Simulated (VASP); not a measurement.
All values below come from PBEsol GGA, VASP's PBE PAW potentials (set 64) (plane waves; VASP).

VASP input:

### INCAR
```
! general
SYSTEM  = CdI2
PREC    = Accurate
ENCUT   = 530
LREAL   = .FALSE.
LASPH   = .TRUE.   ! aspherical one-centre terms

! electronic loop
EDIFF   = 1E-7   ! SCF stop (eV)
NELM    = 100
ALGO    = Normal   ! blocked Davidson
LMAXMIX = 4   ! l cut-off of mixed one-centre charges

! smearing
ISMEAR  = 0
SIGMA   = 0.05   ! width (eV)

! functional
GGA     = PS   ! PBEsol

! ions
IBRION  = 6   ! finite differences
NSW     = 1   ! most ionic steps
ISIF    = 3   ! ions, shape and volume
POTIM   = 0.015
NFREE   = 2

! output
LWAVE   = .FALSE.
LCHARG  = .FALSE.
```

### POSCAR
```
CdI2
1.0
  2.1107182112  -3.6558714664   0.0000000000
  2.1107182112   3.6558714664   0.0000000000
  0.0000000000   0.0000000000   6.8535894830
Cd I
1 2
Cart
  2.1107182112  -3.6558714664   0.0000000000
  2.1107182112   1.2186262594   1.7037600718
  2.1107182112  -1.2186262594   5.1498294112
```

### KPOINTS
```
K-points
0
G
 6 6 3
0 0 0
```

POTCAR, in this order: Cd I (PBE.64 set). Program: vasp_std.

Output of the run:

VASP stops with an error: RE_READ_KPOINTS: the new IBZ does not contain all k-points of the original IBZ. ... try setting KBLOWUP=.FALSE. ... as a last resort: switch off symmetry ----> I REFUSE TO CONTINUE WITH THIS SICK JOB ... BYE!!! <----

Without a dispersion term in the relaxation, distances and binding between the weakly bound layers, chains or molecules are unreliable, and so is what depends on them.

The compound is CdI2 in the 1T layered structure. It was relaxed first.
